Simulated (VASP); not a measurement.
# Settings for CH₃Cl: constrained molecular dynamics

CH₃Cl, molecule in box, 5 atoms in the cell. PBE, constrained or biased molecular dynamics; PAW potentials C, Cl, H (PBE set). VASP 6.6.1.

Wanted: energy drift within 1 meV/atom/ps; spread of the total energy within 1 meV/atom.

Temperature (K): 300; Held coordinates: all bonds to hydrogen; Forces: trained on the fly.

POSCAR:
```
H3CCl
   1.00000000000000
     8.5000000000000000    0.0000000000000000    0.0000000000000000
     0.0000000000000000    8.0000000000000000    0.0000000000000000
     0.0000000000000000    0.0000000000000000    8.0000000000000000
  C               Cl              H
     1     1     3
Direct
     0.4067227420504393    0.1424877838123920    0.5834916828901917
     0.4051995307096785    0.1527241648166562    0.3606030827024815
     0.4016191167898731    0.0110392219206590    0.6213991863613346
     0.3042353576361366    0.2102197866785731    0.6312719460817106
     0.5152162890159377    0.2003926328197051    0.6291710322400408
```

The series start from Time step (fs): 1; SHAKETOL: 1e-6. Each series keeps the choices made before it, and each single choice may use up half of a tolerance.

## Time step (fs)

| Time step (fs) | Energy drift (meV/atom/ps) | Spread of the total energy (meV/atom) | Time (s) |
|---|---|---|---|
| 4 | 0.0 | 1.0 | 4.5 |
| 3 | 0.0 | 0.5 | 4.6 |
| 2 | 0.0 | 0.2 | 6.2 |
| 1.5 | 0.0 | 0.1 | 7.0 |
| 1 | 0.0 | 0.1 | 11 |
| 0.5 (reference) | 0.0 | 0.0 | 15 |

## SHAKETOL

| SHAKETOL | Energy drift (meV/atom/ps) | Spread of the total energy (meV/atom) | Time (s) |
|---|---|---|---|
| 0.01 | -0.9 | 2.6 | 4.5 |
| 0.001 | -0.6 | 1.8 | 4.5 |
| 0.0001 | -0.1 | 0.5 | 4.4 |
| 1e-5 | 0.0 | 0.5 | 4.4 |
| 1e-6 | 0.0 | 0.5 | 4.6 |
| 1e-8 (reference) | 0.0 | 0.6 | 4.4 |

## Question

The rows run from the loosest to the tightest. For each series: choose the loosest value from which every tighter one stays within half of the tolerance.

## Answer

- Time step (fs): 3
- SHAKETOL: 0.0001

## All choices together

| Input | Energy drift (meV/atom/ps) | Spread of the total energy (meV/atom) | Time (s) |
|---|---|---|---|
| no constraints at a long step (naive) | no result | no result | 2.8 |
| chosen settings | -0.1 | 0.5 | 4.4 |
| reference settings throughout | 0.0 | 0.0 | 16 |

The tolerance is met.

## The input

INCAR:
```
PREC = Normal ; ENCUT = 400
ISYM = 0 ; ISMEAR = 0
SIGMA = 0.05 ; LWAVE = F
LCHARG = F ; ML_LMLFF = T
ML_MODE = run ; NWRITE = 0
IBRION = 0 ; ISIF = 2
TEBEG = 300 ; POTIM = 3.0
RANDOM_SEED = 643342 0 0 ; MDALGO = 1
ANDERSEN_PROB = 0.0 ; SHAKETOL = 1E-4
NSW = 3330 ; ML_OUTBLOCK = 10
```

KPOINTS:
```
k-points
0
Gamma
  1 1 1
```

ICONST:
```
R 1 4 0
R 1 5 0
R 1 3 0
```

Commands:
```
cat potpaw_PBE.64/C/POTCAR potpaw_PBE.64/Cl/POTCAR potpaw_PBE.64/H/POTCAR > POTCAR
cp ../ML_FF ML_FF
cp ../POSCAR.min POSCAR
mpirun -np 4 vasp_gam > vasp.out
```

Limits: ML_FF is the force field of an earlier training run on this subject; POSCAR.min is its relaxed minimum; forces come from a force field fitted to DFT on this subject alone.

The chosen input took VASP 6.6.1 4.4 s on 4 cores (Intel Xeon Platinum 8488C (Sapphire Rapids)), a shared host.

## An input that fails: atom out of range

VASP's message: Error reading ICONST (item 1): invalid definition of coordinate.
